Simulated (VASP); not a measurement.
Calculation: PBE GGA, VASP's PBE PAW potentials (set 64) (plane waves; VASP).

VASP input:

### POSCAR
```
Li2O
1
    0.0000000000     2.3464971042     2.3118198071
    2.3118198071     0.0000000000     2.3118198071
    2.3118198071     2.3464971042     0.0000000000
Li O
2 1
Direct
  0.2500000000   0.2500000000   0.2500000000
  0.7500000000   0.7500000000   0.7500000000
  0.0000000000   0.0000000000   1.0000000000
```

**KPOINTS**
```
K-points
0
Gamma
 10 10 10
```

### INCAR
```
SYSTEM  =  Li2O
PREC  =  Accurate; ENCUT  =  600; LREAL  =  .FALSE.
LASPH  =  .TRUE.
EDIFF  =  1E-7; NELM  =  100; ALGO  =  Normal
ISMEAR  =  0; SIGMA  =  0.05
GGA  =  PE
ISIF  =  2
LWAVE  =  .FALSE.; LCHARG  =  .FALSE.
```

POTCAR, in this order: Li_sv O (PBE.64 set). Program: vasp_std.

Output of the run:

**OSZICAR**
```
       N       E                     dE             d eps       ncg     rms          rms(c)
DAV:   1     0.443775900572E+02    0.44378E+02   -0.67155E+03  2040   0.142E+03
DAV:   2    -0.108243153403E+02   -0.55202E+02   -0.52738E+02  2396   0.246E+02
DAV:   3    -0.160440760868E+02   -0.52198E+01   -0.51995E+01  3638   0.642E+01
DAV:   4    -0.161206887774E+02   -0.76613E-01   -0.76556E-01  2660   0.837E+00
DAV:   5    -0.161214878825E+02   -0.79911E-03   -0.79904E-03  3054   0.672E-01    0.747E+00
DAV:   6    -0.143860038842E+02    0.17355E+01   -0.98068E+00  2048   0.199E+01    0.293E+00
DAV:   7    -0.143494779666E+02    0.36526E-01   -0.24686E-01  2338   0.420E+00    0.148E+00
DAV:   8    -0.143482185948E+02    0.12594E-02   -0.60729E-02  2378   0.312E+00    0.362E-01
DAV:   9    -0.143470857450E+02    0.11328E-02   -0.71240E-03  2670   0.803E-01    0.111E-01
DAV:  10    -0.143476071392E+02   -0.52139E-03   -0.10409E-03  2222   0.271E-01    0.564E-02
DAV:  11    -0.143475850166E+02    0.22123E-04   -0.52306E-05  2700   0.927E-02    0.116E-02
DAV:  12    -0.143475868324E+02   -0.18157E-05   -0.62426E-06  2470   0.253E-02    0.222E-03
DAV:  13    -0.143475870709E+02   -0.23852E-06   -0.83284E-07  2604   0.919E-03    0.957E-04
DAV:  14    -0.143475870218E+02    0.49070E-07   -0.29533E-08  1768   0.204E-03
   1 F= -.14347587E+02 E0= -.14347587E+02  d E =-.477737E-27
```

File OUTCAR:
```
------------------------ aborting loop because EDIFF is reached ----------------------------------------
  FORCE on cell =-STRESS in cart. coord.  units (eV):
  Direction    XX          YY          ZZ          XY          YZ          ZX
  --------------------------------------------------------------------------------------
  Total       -0.0715117     -0.4999790     -0.0715117      0.0000000     -0.0000000      0.0000000
  in kB       -4.5680349    -31.9377528     -4.5680349      0.0000000     -0.0000000      0.0000000
  external PRESSURE =     -13.6912742 kB  Pullay stress =       0.0000000 kB
  volume of cell :       25.08
      direct lattice vectors                 reciprocal lattice vectors
     0.000000000  2.346497104  2.311819807    -0.216279832  0.213083579  0.216279832
     2.311819807  0.000000000  2.311819807     0.216279832 -0.213083579  0.216279832
     2.311819807  2.346497104  0.000000000     0.216279832  0.213083579 -0.216279832
 POSITION                                       TOTAL-FORCE (eV/Angst)
 -----------------------------------------------------------------------------------
      1.15591      1.17325      1.15591        -0.000000     -0.000000     -0.000000
      3.46773      3.51975      3.46773        -0.000000      0.000000      0.000000
      0.00000      0.00000      0.00000         0.000000      0.000000      0.000000
 -----------------------------------------------------------------------------------
    total drift:                                0.000000      0.000000      0.000000
  FREE ENERGIE OF THE ION-ELECTRON SYSTEM (eV)
  ---------------------------------------------------
  free  energy   TOTEN  =       -14.3475870218 eV

  energy  without entropy=      -14.3475870218  energy(sigma->0) =      -14.34758702
```
(Selected blocks of OUTCAR.)

The compound is Li2O in the antifluorite structure. This cell was strained or had an atom moved on purpose.
